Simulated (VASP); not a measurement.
VASP runs on CdSe (zinc blende) share one base input (PBE GGA, plane waves, VASP's PBE PAW potentials (set 64)) and change the settings named in each case.

File POSCAR:
```
CdSe
1.0
  0.0000000000   3.0250000000   3.0250000000
  3.0250000000   0.0000000000   3.0250000000
  3.0250000000   3.0250000000   0.0000000000
Cd Se
1 1
Cart
  0.0000000000   0.0000000000   0.0000000000
  1.5125000000   1.5125000000   1.5125000000
```

INCAR:
```
SYSTEM = CdSe
PREC = Accurate
ENCUT = 400
EDIFF = 1E-6
NELM = 100
ALGO = Normal
LREAL = .FALSE.
LASPH = .TRUE.
ISMEAR = 0
SIGMA = 0.05
GGA = PE
LMAXMIX = 4
LWAVE = .FALSE.
LCHARG = .FALSE.
ISIF = 2
```

File KPOINTS:
```
kpoints
0
Gamma
 7 7 7
0 0 0
```

POTCAR, in this order: Cd Se (PBE.64 set). Program: vasp_std.

```csv
change,E(σ→0) (eV/atom)
base run,-2.7212
NELECT = 17.5,-2.8575
NELECT = 17.9,-2.7668
NELECT = 17.98,…
NELECT = 18.02,-2.6962
NELECT = 18.1,…
NELECT = 18.5,-1.8025
```

Some entries are withheld; supply them.

- NELECT = 18.1, E(σ→0) (eV/atom): -2.5711
- NELECT = 17.98, E(σ→0) (eV/atom): -2.7317

Charged cells carry a uniform compensating background. Their energies depend on the arbitrary zero of the average electrostatic potential, so a lower energy with fewer electrons doesn't mean that CdSe gives up electrons freely, and the differences aren't ionisation energies or electron affinities. Small added or removed charges sit on only a few k-points near the band edges, so their energies also depend on the 7×7×7 mesh.

Left out are runs that ran out of time, are held back, or changed the cell or the kind of run, fixed moments of cells without a moment, rows past the twelfth, gaps on odd meshes, pressures of charged cells and columns that move by less than the noise.

The compound is CdSe in the zinc blende structure, whereas wurtzite is the usual form. The cell was not relaxed at this level.
